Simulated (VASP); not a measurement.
Computed with PBE GGA with D3 dispersion (Becke-Johnson damping), VASP's PBE PAW potentials (set 64) (plane waves; VASP).

A VASP calculation is set up with these files.

File POSCAR:
```
BN
1
    0.0000000000     1.7854526738     1.7854526738
    1.7854526738     0.0000000000     1.7854526738
    1.7854526738     1.7854526738     0.0000000000
B N
1 1
Direct
  0.0000000000   0.0000000000   0.0000000000
  0.2500000000   0.2500000000   0.2500000000
```

KPOINTS:
```
Automatic mesh
0
G
  12 12 12
0 0 0
```

**INCAR**
```
ALGO  =  Normal
EDIFF  =  1E-7
ENCUT  =  520
GGA  =  PE
ISIF  =  2
ISMEAR  =  0
IVDW  =  12
LASPH  =  T
LCHARG  =  F
LREAL  =  F
LWAVE  =  F
NELM  =  100
PREC  =  Accurate
SIGMA  =  0.05
SYSTEM  =  BN
```

POTCAR, in this order: B N (PBE.64 set). Program: vasp_std.

What VASP printed:

OSZICAR:
```
       N       E                     dE             d eps       ncg     rms          rms(c)
DAV:   1     0.816219640769E+01    0.81622E+01   -0.53629E+03  1192   0.100E+03
DAV:   2    -0.182825122131E+02   -0.26445E+02   -0.25568E+02  1648   0.174E+02
DAV:   3    -0.184450813256E+02   -0.16257E+00   -0.16257E+00  1336   0.171E+01
DAV:   4    -0.184452302553E+02   -0.14893E-03   -0.14893E-03  1560   0.442E-01
DAV:   5    -0.184452302934E+02   -0.38043E-07   -0.38040E-07  1296   0.590E-03    0.692E+00
DAV:   6    -0.175219230949E+02    0.92331E+00   -0.33873E+00  1464   0.137E+01    0.343E+00
DAV:   7    -0.174360449518E+02    0.85878E-01   -0.11593E-01  1512   0.327E+00    0.196E+00
DAV:   8    -0.174203312456E+02    0.15714E-01   -0.43485E-02  1352   0.193E+00    0.214E-01
DAV:   9    -0.174205691347E+02   -0.23789E-03   -0.51764E-04  1248   0.259E-01    0.791E-02
DAV:  10    -0.174206389503E+02   -0.69816E-04   -0.13236E-04  1648   0.117E-01    0.159E-02
DAV:  11    -0.174206432522E+02   -0.43019E-05   -0.60836E-06  1296   0.252E-02    0.622E-03
DAV:  12    -0.174206433032E+02   -0.51046E-07   -0.10014E-06  1432   0.863E-03    0.425E-04
DAV:  13    -0.174206433258E+02   -0.22592E-07   -0.22447E-08   576   0.168E-03
   1 F= -.17854719E+02 E0= -.17854719E+02  d E =-.234961E-12
```

OUTCAR:
```
------------------------ aborting loop because EDIFF is reached ----------------------------------------
 Edisp (eV)   -0.43408
  FORCE on cell =-STRESS in cart. coord.  units (eV):
  Direction    XX          YY          ZZ          XY          YZ          ZX
  --------------------------------------------------------------------------------------
  Total       0.87753     0.87753     0.87753    -0.00000    -0.00000     0.00000
  in kB     123.50932   123.50932   123.50932    -0.00000    -0.00000     0.00000
  external pressure =      123.51 kB  Pullay stress =        0.00 kB
  volume of cell :       11.38
      direct lattice vectors                 reciprocal lattice vectors
     0.000000000  1.785452674  1.785452674    -0.280041027  0.280041027  0.280041027
     1.785452674  0.000000000  1.785452674     0.280041027 -0.280041027  0.280041027
     1.785452674  1.785452674  0.000000000     0.280041027  0.280041027 -0.280041027
  FREE ENERGIE OF THE ION-ELECTRON SYSTEM (eV)
  ---------------------------------------------------
  free  energy   TOTEN  =       -17.8547186868 eV

  energy  without entropy=      -17.8547186868  energy(sigma->0) =      -17.85471869
```
(Selected blocks of OUTCAR.)

The compound is BN in the zinc blende structure. This cell is one point of a volume scan, at 0.97 of the reference volume.
